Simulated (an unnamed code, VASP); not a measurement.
**LiMg3S3Cl: VASP beside the unnamed code**

Wanted: the spread between two codes on one cell, functional and k mesh. The cell is generated by rule, not measured, and may not be a known phase. The cell is taken from a series of runs on this material, whose earlier steps may have relaxed, scaled, displaced or heated it; both programs get it as it stands.

Program: the unnamed code. Level of theory: plane waves, with VASP 6.6.1 beside it; PBE. Results are calculated unless marked as measured.

The structure was built from a prototype and need not be the compound's stable phase.

## (1) The structure

Symmetry: P4/mmm, No. 123, tetragonal system. Conventional cell: a = 3.676 Å, b = 3.676 Å, c = 10.502 Å, α = 90.00°, β = 90.00°, γ = 90.00°. Cl has 4 Li at 2.60 Å and 2 Mg at 2.68 Å nearest. Nearest to Li lie 4 Cl at 2.60 Å and 2 S at 2.61 Å. Mg has 5 S at 2.57 to 2.60 Å and 1 Cl at 2.68 Å nearest. Mg has 6 S at 2.60 to 2.64 Å nearest. Nearest to S lie 5 Mg at 2.60 to 2.64 Å and 1 Li at 2.61 Å. Nearest to S lie 6 Mg at 2.57 to 2.60 Å. Farther neighbours and most contacts between anions are not listed.

## (2) VASP: relaxation of cell and atoms, PBE

The relaxed volume is the usual yardstick between codes: in a stiff, nearly cubic crystal its relative difference is about their pressure difference at one cell divided by the bulk modulus.

Lines of VASP's logs that name or quote its potential files are left out.

Contents of INCAR:

```
SYSTEM = LiMg3S3Cl
PREC = Accurate
ENCUT = 750
EDIFF = 1E-07
NELM = 120
ISMEAR = 0
SIGMA = 0.01
LREAL = .FALSE.
ALGO = Normal
GGA = PE
NBANDS = 25
LORBIT = 11
LWAVE = .FALSE.
LCHARG = .FALSE.
ISIF = 3
IBRION = 2
NSW = 80
EDIFFG = -0.005
LASPH = .TRUE.
GGA_COMPAT = .FALSE.
NELMIN = 4
EFERMI = MIDGAP
KPAR = 2
```

Contents of POSCAR:

```
LiMg3S3Cl
1.0
    2.5996110000      2.5996110000      0.0000000000
   -2.5996110000      2.5996110000      0.0000000000
    0.0000000000      0.0000000000     10.5015330000
Cl Li Mg S
1 1 3 3
Direct
    0.5000000000      0.5000000000      0.0000000000
    0.0000000000      0.0000000000      0.0000000000
    0.5000000000      0.5000000000      0.2553027258
    0.0000000000      0.0000000000      0.5000000000
    0.5000000000      0.5000000000      0.7446972742
    0.0000000000      0.0000000000      0.2481603400
    0.5000000000      0.5000000000      0.5000000000
    0.0000000000      0.0000000000      0.7518396600
```

Contents of KPOINTS:

```
Automatic mesh
0
Gamma
8 8 2
0 0 0
```

The projector-augmented-wave data sets are Cl, Li_sv, Mg and S (PBE family, release 64).

On the command line:

```bash
> mpirun -np 2 vasp_std
```

Numbers of over 12 decimals in the logs are rounded to 6 here.

What it wrote:

```text
[banner, memory and clock lines left out]
running    2 mpi-ranks, on    1 nodes
 distrk:  each k-point on    1 cores,    2 groups
 distr:  one band on    1 cores,    1 groups

 POSCAR found type information on POSCAR ClLiMgS
 POSCAR found :  4 types and       8 ions
 LDA part: xc-table for (Slater+PW92), standard interpolation
 POSCAR, INCAR and KPOINTS ok, starting setup
 FFT: planning ... GRIDC
 FFT: planning ... GRID_SOFT
 FFT: planning ... GRID
 WAVECAR not read
 entering main loop
       N       E                     dE             d eps       ncg     rms          rms(c)
DAV:   1     0.195895914096E+03    0.19590E+03   -0.16303E+04  1500   0.156E+03
DAV:   2    -0.162526512411E+02   -0.21215E+03   -0.20184E+03  2040   0.228E+02
DAV:   3    -0.333114313034E+02   -0.17059E+02   -0.17000E+02  1982   0.669E+01
DAV:   4    -0.341430413472E+02   -0.83161E+00   -0.83029E+00  2631   0.127E+01
DAV:   5    -0.341533690834E+02   -0.10328E-01   -0.10325E-01  2006   0.148E+00    0.790E+00
DAV:   6    -0.328533456805E+02    0.13000E+01   -0.25208E+00  1734   0.589E+00    0.623E+00
DAV:   7    -0.327136921413E+02    0.13965E+00   -0.77121E-01  1957   0.336E+00    0.385E+00
DAV:   8    -0.327134745727E+02    0.21757E-03   -0.59821E-02  1915   0.136E+00    0.663E-01
DAV:   9    -0.327129357310E+02    0.53884E-03   -0.49928E-03  1926   0.381E-01    0.133E-01
DAV:  10    -0.327130980232E+02   -0.16229E-03   -0.77773E-04  2112   0.142E-01    0.757E-02
DAV:  11    -0.327131689904E+02   -0.70967E-04   -0.11205E-04  1981   0.603E-02    0.349E-02
DAV:  12    -0.327131719015E+02   -0.29110E-05   -0.10755E-05  2056   0.178E-02    0.230E-02
DAV:  13    -0.327131742097E+02   -0.23082E-05   -0.21829E-05  2150   0.248E-02    0.456E-03
DAV:  14    -0.327131742740E+02   -0.64322E-07   -0.21280E-06  1958   0.780E-03    0.448E-03
DAV:  15    -0.327131742549E+02    0.19167E-07   -0.17477E-07  1387   0.205E-03
   1 F= -.32713174E+02 E0= -.32713174E+02  d E =-.327132E+02
 curvature:   0.00 expect dE= 0.000E+00 dE for cont linesearch  0.000E+00
 trial: gam= 0.00000 g(F)=  0.422E-05 g(S)=  0.726E-03 ort = 0.000E+00 (trialstep = 0.100E+01)
 search vector abs. value=  0.730E-03
 bond charge predicted
       N       E                     dE             d eps       ncg     rms          rms(c)
DAV:   1    -0.327152379056E+02   -0.20636E-02   -0.31673E-02  1693   0.882E-01    0.301E-01
DAV:   2    -0.327137086536E+02    0.15293E-02   -0.35926E-03  1753   0.276E-01    0.111E-01
DAV:   3    -0.327135289365E+02    0.17972E-03   -0.96482E-04  1724   0.132E-01    0.617E-02
DAV:   4    -0.327135314513E+02   -0.25148E-05   -0.29991E-05  1877   0.274E-02    0.470E-02
DAV:   5    -0.327135339795E+02   -0.25281E-05   -0.12681E-05  1929   0.179E-02    0.813E-03
DAV:   6    -0.327135344169E+02   -0.43741E-06   -0.24604E-06  2024   0.774E-03    0.425E-03
DAV:   7    -0.327135347343E+02   -0.31742E-06   -0.10477E-06  1865   0.459E-03    0.180E-03
DAV:   8    -0.327135349259E+02   -0.19162E-06   -0.28679E-07  1616   0.278E-03    0.601E-04
DAV:   9    -0.327135348957E+02    0.30233E-07   -0.46366E-08   960   0.104E-03
   2 F= -.32713535E+02 E0= -.32713535E+02  d E =-.360641E-03
 trial-energy change:   -0.000361  1 .order   -0.000355   -0.000730    0.000021
 step:   0.9738(harm=  0.9726)  dis= 0.00024  next Energy=   -32.713535 (dE=-0.361E-03)
 reached required accuracy - stopping structural energy minimisation
```

Hardware: 2 MPI ranks of Intel Xeon Platinum 8488C (Sapphire Rapids), shared host.

OUTCAR, selected parts (step 2):

```text
ion  position               nearest neighbor table
   1  0.500  0.500  0.000-   2 2.60   2 2.60   2 2.60   2 2.60   5 2.68   3 2.68
   2  0.000  0.000  0.000-   1 2.60   1 2.60   1 2.60   1 2.60   8 2.61   6 2.61
   3  0.500  0.500  0.255-   7 2.57   6 2.60   6 2.60   6 2.60   6 2.60   1 2.68   4 3.66   4 3.66
                             4 3.66   4 3.66
   4  0.000  0.000  0.500-   7 2.60   7 2.60   7 2.60   7 2.60   8 2.64   6 2.64   5 3.66   5 3.66
                             3 3.66   5 3.66   3 3.66   3 3.66   5 3.66   3 3.66
   5  0.500  0.500  0.745-   7 2.57   8 2.60   8 2.60   8 2.60   8 2.60   1 2.68   4 3.66   4 3.66
                             4 3.66   4 3.66
   6  0.000  0.000  0.248-   3 2.60   3 2.60   3 2.60   3 2.60   2 2.61   4 2.64
   7  0.500  0.500  0.500-   3 2.57   5 2.57   4 2.60   4 2.60   4 2.60   4 2.60
   8  0.000  0.000  0.752-   5 2.60   5 2.60   5 2.60   5 2.60   2 2.61   4 2.64

  LATTYP: Found a simple tetragonal cell.
 ALAT       =     3.6764051331
 C/A-ratio  =     2.8564678320

 Subroutine GETGRP returns: Found 16 space group operations
 (whereof 16 operations were pure point group operations)

The static configuration has the point symmetry D_4h.

 Found     30 irreducible k-points:

   k-points           NKPTS =     30   k-points in BZ     NKDIM =     30   number of bands    NBANDS=     25

   dimension x,y,z NGX =    36 NGY =   36 NGZ =   96
   dimension x,y,z NGXF=    72 NGYF=   72 NGZF=  192

   ENCUT  =  750.0 eV  55.12 Ry    7.42 a.u.   8.21  8.21 23.45*2*pi/ulx,y,z

   NELECT =      34.0000    total number of electrons

 k-points in reciprocal lattice and weights: Automatic mesh
   0.00000000  0.00000000  0.00000000       0.008
   0.12500000  0.00000000  0.00000000       0.031
   0.25000000  0.00000000  0.00000000       0.031
   0.37500000  0.00000000  0.00000000       0.031
   0.50000000  0.00000000  0.00000000       0.016
   0.12500000  0.12500000  0.00000000       0.031
   0.25000000  0.12500000  0.00000000       0.062
   0.37500000  0.12500000  0.00000000       0.062
   0.50000000  0.12500000  0.00000000       0.031
[...]
0.50000000  0.37500000  0.50000000       0.031
   0.50000000  0.50000000  0.50000000       0.008

 average (electrostatic) potential at core
       1 -92.0268       2 -60.9834       3 -37.4599       4 -37.2832       5 -37.4599
       6 -86.4201       7 -86.5999       8 -86.4201

 E-fermi :   4.5294

 k-point     1 :       0.0000    0.0000    0.0000
  band No.  band energies     occupation
    ...
     13       2.5017      2.00000
     14       2.5017      2.00000
     15       2.9858      2.00000
     16       3.1180      2.00000
     17       3.1180      2.00000
     18       6.4446      0.00000
     19       7.1108      0.00000
     20       7.9699      0.00000
     21       8.1566      0.00000
     22       9.0510      0.00000
    ...

 k-point     2 :       0.1250    0.0000    0.0000
  band No.  band energies     occupation
    ...
     13       2.1418      2.00000
     14       2.5125      2.00000
     15       2.5527      2.00000
     16       2.9191      2.00000
     17       3.1151      2.00000
     18       6.9198      0.00000
     19       7.6155      0.00000
     20       8.4293      0.00000
     21       8.5943      0.00000
     22       9.5656      0.00000
    ...

 k-point     3 :       0.2500    0.0000    0.0000
  band No.  band energies     occupation
    ...
     13       2.1863      2.00000
     14       2.3260      2.00000
     15       2.6223      2.00000
     16       2.6826      2.00000
     17       3.0843      2.00000
     18       7.5867      0.00000
     19       8.5256      0.00000
     20       8.5299      0.00000
     21       8.9305      0.00000
     22      10.0111      0.00000
    ...

  Total        0.0039214      0.0039214      0.0089587      0.0000000      0.0000000      0.0000000
  in kB        0.0444245      0.0444245      0.1014908      0.0000000      0.0000000      0.0000000
  external PRESSURE =       0.0634466 kB  Pullay stress =       0.0000000 kB

  energy-cutoff  :      750.00
  volume of cell :      141.43
      direct lattice vectors                 reciprocal lattice vectors
     2.596301639  2.596301639  0.000000000     0.192581629  0.192581629  0.000000000
    -2.596301639  2.596301639  0.000000000    -0.192581629  0.192581629 -0.000000000
    -0.000000000 -0.000000000 10.490348080     0.000000000 -0.000000000  0.095325722

 POSITION                                       TOTAL-FORCE (eV/Angst)
 -----------------------------------------------------------------------------------
      0.00000      2.59630      0.00000        -0.000000      0.000000      0.000000
     -2.59630      2.59630      0.00000         0.000000      0.000000      0.000000
     -0.00000      2.59630      2.67842         0.000000      0.000000     -0.000289
     -2.59630      2.59630      5.24517         0.000000     -0.000000      0.000000
     -0.00000      2.59630      7.81193        -0.000000     -0.000000      0.000289
     -2.59630      2.59630      2.60353         0.000000      0.000000     -0.001925
     -0.00000      2.59630      5.24517         0.000000     -0.000000      0.000000
     -2.59630      2.59630      7.88681        -0.000000     -0.000000      0.001925
 -----------------------------------------------------------------------------------
    total drift:                               -0.000000      0.000000     -0.000000

  FREE ENERGIE OF THE ION-ELECTRON SYSTEM (eV)
  ---------------------------------------------------
  free  energy   TOTEN  =       -32.7135348957 eV

  energy  without entropy=      -32.7135348957  energy(sigma->0) =      -32.71353490

 reached required accuracy - stopping structural energy minimisation

 total charge
# of ion       s       p       d       tot
------------------------------------------
    1        1.593   3.583   0.000   5.176
    2        2.008   0.036   0.000   2.044
    3        0.135   0.123   0.038   0.296
    4        0.137   0.127   0.039   0.303
    5        0.135   0.123   0.038   0.296
    6        1.313   2.491   0.000   3.803
    7        1.313   2.510   0.000   3.823
    8        1.313   2.491   0.000   3.803
--------------------------------------------------
tot          7.946  11.482   0.115  19.543

[... 3 further parts left out ...]
```

[end of part 1 of 2]

[Lines on the potential files, build, host, timing and source positions are cut from VASP's logs without a mark.]

[Logs are printed without paths, hosts, clocks, repeated set-up lines and the standing remarks that a program may print on its own settings, such as how far it seeks lower states.]

[Hosts, paths, dates, database ids (printed as entryN), source tags and the programs' standing remarks are cut or masked in the printed files.]

[VASP runs that did not converge can be left out without a line of their own.]
